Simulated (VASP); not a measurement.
Calculation: PBE GGA with D4 dispersion, VASP's PBE PAW potentials (set 64) (plane waves; VASP 6.6.1).

VASP input:

**KPOINTS**
```
k-points along high-symmetry lines
15
Line-mode
Reciprocal
  0.000000   0.000000   0.000000 ! GAMMA
  0.500000  -0.500000   0.500000 ! H

  0.500000  -0.500000   0.500000 ! H
  0.000000  -0.000000   0.500000 ! N

  0.000000  -0.000000   0.500000 ! N
  0.000000   0.000000   0.000000 ! GAMMA

  0.000000   0.000000   0.000000 ! GAMMA
  0.250000   0.250000   0.250000 ! P

  0.250000   0.250000   0.250000 ! P
  0.500000  -0.500000   0.500000 ! H

  0.250000   0.250000   0.250000 ! P
  0.000000  -0.000000   0.500000 ! N
```

### POSCAR
```
Rb
2.7950950
 -1.0000000813   1.0000000813   1.0000000813
  1.0000000813  -1.0000000813   1.0000000813
  1.0000000813   1.0000000813  -1.0000000813
Rb
1
direct
  0.0000000000   0.0000000000   0.0000000000
```

**INCAR**
```
SYSTEM = Rb
PREC = Accurate; ENCUT = 520; LREAL = .FALSE.
LASPH = .TRUE.; ICHARG = 11
EDIFF = 1E-7; NELM = 100; ALGO = Normal
LMAXMIX = 4
ISMEAR = 0; SIGMA = 0.05
GGA = PE; IVDW = 13
LWAVE = .FALSE.; LCHARG = .FALSE.; LORBIT = 11
```

POTCAR, in this order: Rb_sv (PBE.64 set). Program: vasp_std. Read from the step before: CHGCAR.

Output

OSZICAR:
```
       N       E                     dE             d eps       ncg     rms          rms(c)
DAV:   1     0.474394776825E+02    0.47439E+02   -0.34176E+03  1440   0.826E+02
DAV:   2     0.148571559939E+01   -0.45954E+02   -0.44824E+02  1648   0.137E+02
DAV:   3    -0.992700991472E+00   -0.24784E+01   -0.24716E+01  1776   0.383E+01
DAV:   4    -0.107960208045E+01   -0.86901E-01   -0.86777E-01  2376   0.567E+00
DAV:   5    -0.108053246564E+01   -0.93039E-03   -0.93029E-03  2048   0.452E-01
DAV:   6    -0.108054505019E+01   -0.12585E-04   -0.12585E-04  2408   0.321E-02
DAV:   7    -0.108054507170E+01   -0.21511E-07   -0.21493E-07  2144   0.171E-03
   1 F= -.11584231E+01 E0= -.11579229E+01  d E =-.100049E-02
```

### OUTCAR
```
 val. band max:        0.4816279706   @ k =   0.1071  -0.1071   0.5000

 cond. band min:       0.4995850209   @ k =   0.1964   0.1964   0.1964



 k-point     1 :       0.0000    0.0000    0.0000
  band No.  band energies     occupation
      1     -28.7764      2.00000
      2     -12.8143      2.00000
      3     -12.8143      2.00000
      4     -12.8143      2.00000
      5      -1.9211      2.00000
      6       3.8227      0.00000
      7       3.8227      0.00000
      8       3.8227      0.00000

 k-point     2 :       0.0357   -0.0357    0.0357
  band No.  band energies     occupation
      1     -28.7763      2.00000
      2     -12.8162      2.00000
      3     -12.8153      2.00000
      4     -12.8153      2.00000
      5      -1.8897      2.00000
      6       3.7860      0.00000
      7       3.7860      0.00000
      8       3.8422      0.00000

 k-point     3 :       0.0714   -0.0714    0.0714
  band No.  band energies     occupation
      1     -28.7759      2.00000
      2     -12.8217      2.00000
      3     -12.8180      2.00000
      4     -12.8180      2.00000
      5      -1.7960      2.00000
      6       3.6896      0.00000
      7       3.6896      0.00000
      8       3.9005      0.00000

 k-point     4 :       0.1071   -0.1071    0.1071
  band No.  band energies     occupation
      1     -28.7753      2.00000
      2     -12.8301      2.00000
      3     -12.8224      2.00000
      4     -12.8224      2.00000
      5      -1.6423      2.00000
      6       3.5634      0.00000
      7       3.5634      0.00000
      8       3.9246      0.00000

 k-point     5 :       0.1429   -0.1429    0.1429
  band No.  band energies     occupation
      1     -28.7746      2.00000
      2     -12.8405      2.00000
      3     -12.8284      2.00000
      4     -12.8284      2.00000
      5      -1.4318      2.00000
      6       3.4356      0.00000
      7       3.4356      0.00000
      8       3.5171      0.00000
...
```

The density is held fixed in this step, so its total energy and stress have no physical meaning.

The crystal is Rb in the bcc structure. It was relaxed first. It is a metal: the "val. band max" and "cond. band min" in the log are only the highest filled and lowest empty levels among the sampled k-points, and the space between them is no band gap. The occupations come from filling the levels along this path alone, which doesn't sample the Brillouin zone evenly, so they don't give the true Fermi level; that must be taken from the run on a uniform k-mesh.
